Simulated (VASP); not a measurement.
OSZICAR of a VASP run on Se:

OSZICAR:
```
...
RMM:   4    -0.185173657197E+03   -0.37664E-04   -0.39287E-04   423   0.235E-02    0.124E-02
RMM:   5    -0.185173661065E+03   -0.38682E-05   -0.44877E-05   257   0.790E-03
    185 T=   292. E= -.18374416E+03 F= -.18517366E+03 E0= -.18517366E+03  EK= 0.20033E+01 SP= -.61E+00 SK= 0.36E-01
       N       E                     dE             d eps       ncg     rms          rms(c)
DAV:   1    -0.185139733916E+03    0.33923E-01   -0.13614E-02   704   0.112E+00    0.258E-02
RMM:   2    -0.185140445766E+03   -0.71185E-03   -0.71862E-03   395   0.125E-01    0.951E-03
RMM:   3    -0.185140621211E+03   -0.17544E-03   -0.16543E-03   478   0.522E-02    0.138E-02
RMM:   4    -0.185140658254E+03   -0.37043E-04   -0.38422E-04   426   0.229E-02    0.114E-02
RMM:   5    -0.185140662148E+03   -0.38937E-05   -0.44845E-05   256   0.791E-03
    186 T=   280. E= -.18374419E+03 F= -.18514066E+03 E0= -.18514066E+03  EK= 0.19209E+01 SP= -.55E+00 SK= 0.25E-01
       N       E                     dE             d eps       ncg     rms          rms(c)
DAV:   1    -0.185114609443E+03    0.26049E-01   -0.11692E-02   694   0.110E+00    0.373E-02
RMM:   2    -0.185115303899E+03   -0.69446E-03   -0.70800E-03   401   0.118E-01    0.885E-03
RMM:   3    -0.185115493222E+03   -0.18932E-03   -0.18041E-03   495   0.527E-02    0.101E-02
RMM:   4    -0.185115525973E+03   -0.32751E-04   -0.34922E-04   409   0.226E-02    0.806E-03
RMM:   5    -0.185115531194E+03   -0.52212E-05   -0.57392E-05   267   0.889E-03
    187 T=   271. E= -.18374424E+03 F= -.18511553E+03 E0= -.18511553E+03  EK= 0.18575E+01 SP= -.50E+00 SK= 0.15E-01
       N       E                     dE             d eps       ncg     rms          rms(c)
DAV:   1    -0.185098664380E+03    0.16862E-01   -0.19493E-02   678   0.109E+00    0.263E-02
RMM:   2    -0.185099592705E+03   -0.92832E-03   -0.93579E-03   391   0.141E-01    0.121E-02
RMM:   3    -0.185099814270E+03   -0.22157E-03   -0.20420E-03   468   0.604E-02    0.194E-02
RMM:   4    -0.185099859382E+03   -0.45112E-04   -0.46515E-04   447   0.268E-02    0.188E-02
RMM:   5    -0.185099866300E+03   -0.69176E-05   -0.76280E-05   269   0.103E-02
    188 T=   265. E= -.18374431E+03 F= -.18509987E+03 E0= -.18509987E+03  EK= 0.18147E+01 SP= -.47E+00 SK= 0.68E-02
       N       E                     dE             d eps       ncg     rms          rms(c)
DAV:   1    -0.185093409449E+03    0.64499E-02   -0.15888E-02   672   0.109E+00    0.169E-02
RMM:   2    -0.185094214951E+03   -0.80550E-03   -0.81204E-03   401   0.129E-01    0.193E-02
RMM:   3    -0.185094414956E+03   -0.20001E-03   -0.18799E-03   483   0.563E-02    0.239E-02
RMM:   4    -0.185094455207E+03   -0.40250E-04   -0.41797E-04   439   0.250E-02    0.229E-02
RMM:   5    -0.185094459548E+03   -0.43412E-05   -0.56583E-05   262   0.848E-03
    189 T=   262. E= -.18374435E+03 F= -.18509446E+03 E0= -.18509446E+03  EK= 0.17934E+01 SP= -.44E+00 SK= 0.16E-02
       N       E                     dE             d eps       ncg     rms          rms(c)
DAV:   1    -0.185098343859E+03   -0.38887E-02   -0.12372E-02   680   0.108E+00    0.858E-02
RMM:   2    -0.185099057443E+03   -0.71358E-03   -0.76860E-03   414   0.121E-01    0.381E-02
RMM:   3    -0.185099243822E+03   -0.18638E-03   -0.19946E-03   494   0.567E-02    0.979E-03
RMM:   4    -0.185099280355E+03   -0.36533E-04   -0.39354E-04   443   0.245E-02    0.543E-03
RMM:   5    -0.185099285437E+03   -0.50818E-05   -0.57831E-05   260   0.892E-03
    190 T=   262. E= -.18374440E+03 F= -.18509929E+03 E0= -.18509929E+03  EK= 0.17936E+01 SP= -.44E+00 SK= 0.14E-04
       N       E                     dE             d eps       ncg     rms          rms(c)
DAV:   1    -0.185112533321E+03   -0.13253E-01   -0.13279E-02   662   0.110E+00    0.387E-02
RMM:   2    -0.185113315410E+03   -0.78209E-03   -0.81021E-03   391   0.131E-01    0.292E-02
RMM:   3    -0.185113492189E+03   -0.17678E-03   -0.18020E-03   467   0.566E-02    0.256E-02
RMM:   4    -0.185113528203E+03   -0.36014E-04   -0.43318E-04   450   0.259E-02    0.129E-02
RMM:   5    -0.185113533431E+03   -0.52277E-05   -0.73983E-05   275   0.104E-02
    191 T=   265. E= -.18374444E+03 F= -.18511353E+03 E0= -.18511353E+03  EK= 0.18143E+01 SP= -.45E+00 SK= 0.22E-02
       N       E                     dE             d eps       ncg     rms          rms(c)
DAV:   1    -0.185134876878E+03   -0.21349E-01   -0.84475E-03   680   0.111E+00    0.334E-02
RMM:   2    -0.185135438308E+03   -0.56143E-03   -0.57362E-03   404   0.109E-01    0.108E-02
RMM:   3    -0.185135593289E+03   -0.15498E-03   -0.15152E-03   496   0.491E-02    0.100E-02
RMM:   4    -0.185135618421E+03   -0.25132E-04   -0.27809E-04   409   0.208E-02    0.707E-03
RMM:   5    -0.185135622182E+03   -0.37605E-05   -0.45223E-05   265   0.777E-03
    192 T=   271. E= -.18374448E+03 F= -.18513562E+03 E0= -.18513562E+03  EK= 0.18538E+01 SP= -.47E+00 SK= 0.76E-02
       N       E                     dE             d eps       ncg     rms          rms(c)
DAV:   1    -0.185162273326E+03   -0.26655E-01   -0.15006E-02   670   0.114E+00    0.335E-02
RMM:   2    -0.185163056166E+03   -0.78284E-03   -0.79178E-03   392   0.129E-01    0.746E-03
RMM:   3    -0.185163246253E+03   -0.19009E-03   -0.18008E-03   479   0.562E-02    0.118E-02
RMM:   4    -0.185163284853E+03   -0.38600E-04   -0.40572E-04   437   0.248E-02    0.101E-02
RMM:   5    -0.185163290455E+03   -0.56023E-05   -0.61936E-05   262   0.886E-03
    193 T=   279. E= -.18374453E+03 F= -.18516329E+03 E0= -.18516329E+03  EK= 0.19099E+01 SP= -.51E+00 SK= 0.15E-01
       N       E                     dE             d eps       ncg     rms          rms(c)
DAV:   1    -0.185193133943E+03   -0.29849E-01   -0.95696E-03   696   0.116E+00    0.131E-02
RMM:   2    -0.185193643126E+03   -0.50918E-03   -0.51428E-03   399   0.108E-01    0.126E-02
RMM:   3    -0.185193788645E+03   -0.14552E-03   -0.14162E-03   491   0.479E-02    0.173E-02
RMM:   4    -0.185193814833E+03   -0.26189E-04   -0.27947E-04   415   0.205E-02    0.163E-02
RMM:   5    -0.185193818002E+03   -0.31684E-05   -0.35293E-05   250   0.698E-03
    194 T=   289. E= -.18374458E+03 F= -.18519382E+03 E0= -.18519382E+03  EK= 0.19795E+01 SP= -.55E+00 SK= 0.25E-01
       N       E                     dE             d eps       ncg     rms          rms(c)
DAV:   1    -0.185223187494E+03   -0.29373E-01   -0.15305E-02   678   0.119E+00    0.244E-02
RMM:   2    -0.185223892791E+03   -0.70530E-03   -0.71435E-03   391   0.127E-01    0.123E-02
RMM:   3    -0.185224065858E+03   -0.17307E-03   -0.16548E-03   484   0.545E-02    0.158E-02
RMM:   4    -0.185224098861E+03   -0.33003E-04   -0.35101E-04   430   0.236E-02    0.118E-02
RMM:   5    -0.185224104252E+03   -0.53912E-05   -0.58947E-05   267   0.899E-03
    195 T=   301. E= -.18374462E+03 F= -.18522410E+03 E0= -.18522410E+03  EK= 0.20591E+01 SP= -.61E+00 SK= 0.34E-01
       N       E                     dE             d eps       ncg     rms          rms(c)
DAV:   1    -0.185250261003E+03   -0.26162E-01   -0.10036E-02   688   0.122E+00    0.535E-02
RMM:   2    -0.185250835136E+03   -0.57413E-03   -0.59283E-03   396   0.115E-01    0.174E-02
RMM:   3    -0.185250987073E+03   -0.15194E-03   -0.14871E-03   484   0.498E-02    0.558E-03
RMM:   4    -0.185251017038E+03   -0.29965E-04   -0.32276E-04   438   0.218E-02    0.462E-03
RMM:   5    -0.185251020701E+03   -0.36630E-05   -0.41309E-05   259   0.766E-03
    196 T=   313. E= -.18374470E+03 F= -.18525102E+03 E0= -.18525102E+03  EK= 0.21445E+01 SP= -.68E+00 SK= 0.42E-01
       N       E                     dE             d eps       ncg     rms          rms(c)
DAV:   1    -0.185270589426E+03   -0.19572E-01   -0.10322E-02   678   0.125E+00    0.154E-02
RMM:   2    -0.185271249334E+03   -0.65991E-03   -0.66600E-03   394   0.119E-01    0.130E-02
RMM:   3    -0.185271407736E+03   -0.15840E-03   -0.15393E-03   481   0.513E-02    0.178E-02
RMM:   4    -0.185271441685E+03   -0.33949E-04   -0.35427E-04   431   0.227E-02    0.182E-02
RMM:   5    -0.185271446106E+03   -0.44214E-05   -0.47046E-05   256   0.799E-03
    197 T=   326. E= -.18374480E+03 F= -.18527145E+03 E0= -.18527145E+03  EK= 0.22315E+01 SP= -.75E+00 SK= 0.48E-01
       N       E                     dE             d eps       ncg     rms          rms(c)
DAV:   1    -0.185281400400E+03   -0.99587E-02   -0.13348E-02   696   0.128E+00    0.279E-02
RMM:   2    -0.185282209476E+03   -0.80908E-03   -0.81943E-03   397   0.132E-01    0.299E-02
RMM:   3    -0.185282428071E+03   -0.21859E-03   -0.21357E-03   493   0.588E-02    0.329E-02
RMM:   4    -0.185282468859E+03   -0.40788E-04   -0.43201E-04   443   0.256E-02    0.322E-02
RMM:   5    -0.185282474090E+03   -0.52308E-05   -0.66475E-05   265   0.930E-03
    198 T=   338. E= -.18374483E+03 F= -.18528247E+03 E0= -.18528247E+03  EK= 0.23157E+01 SP= -.83E+00 SK= 0.52E-01
       N       E                     dE             d eps       ncg     rms          rms(c)
DAV:   1    -0.185280659559E+03    0.18093E-02   -0.21289E-02   678   0.130E+00    0.186E-01
RMM:   2    -0.185281434517E+03   -0.77496E-03   -0.11035E-02   391   0.158E-01    0.938E-02
RMM:   3    -0.185281604694E+03   -0.17018E-03   -0.30586E-03   455   0.735E-02    0.187E-02
RMM:   4    -0.185281657575E+03   -0.52880E-04   -0.67456E-04   493   0.338E-02    0.983E-03
RMM:   5    -0.185281666226E+03   -0.86514E-05   -0.13177E-04   327   0.140E-02    0.444E-03
RMM:   6    -0.185281667961E+03   -0.17349E-05   -0.18366E-05   238   0.539E-03
    199 T=   349. E= -.18374488E+03 F= -.18528167E+03 E0= -.18528167E+03  EK= 0.23925E+01 SP= -.91E+00 SK= 0.53E-01
       N       E                     dE             d eps       ncg     rms          rms(c)
DAV:   1    -0.185266159929E+03    0.15506E-01   -0.11492E-02   696   0.134E+00    0.128E-01
RMM:   2    -0.185266913437E+03   -0.75351E-03   -0.10233E-02   411   0.140E-01    0.845E-02
RMM:   3    -0.185267063076E+03   -0.14964E-03   -0.30661E-03   474   0.715E-02    0.280E-02
RMM:   4    -0.185267118252E+03   -0.55176E-04   -0.71213E-04   494   0.332E-02    0.161E-02
RMM:   5    -0.185267126219E+03   -0.79670E-05   -0.10405E-04   342   0.118E-02    0.406E-03
RMM:   6    -0.185267127561E+03   -0.13427E-05   -0.16853E-05   236   0.511E-03
    200 T=   359. E= -.18374498E+03 F= -.18526713E+03 E0= -.18526713E+03  EK= 0.24581E+01 SP= -.99E+00 SK= 0.52E-01
```

Which electronic solver shows in the log?

Each ionic step opens with one blocked Davidson iteration (DAV) and goes on with RMM-DIIS (RMM). The INCAR had ALGO = Fast.

Can the final energy be trusted as converged?

Only in the electronic sense: self-consistency was reached at the last step. This is molecular dynamics with a thermostat at 350 K, so the last energy belongs to one snapshot, not to a relaxed structure or a thermal average. The 54-atom cell was sampled at Γ only, and convergence with k-points or cell size wasn't tested. The run used EDIFF = 1E-5, NELM = 100 (PBE GGA, plane waves, VASP's PBE PAW potentials (set 64)).

The cell is a supercell, built from Se (trig). Its lattice is the typed one, not relaxed at this level.
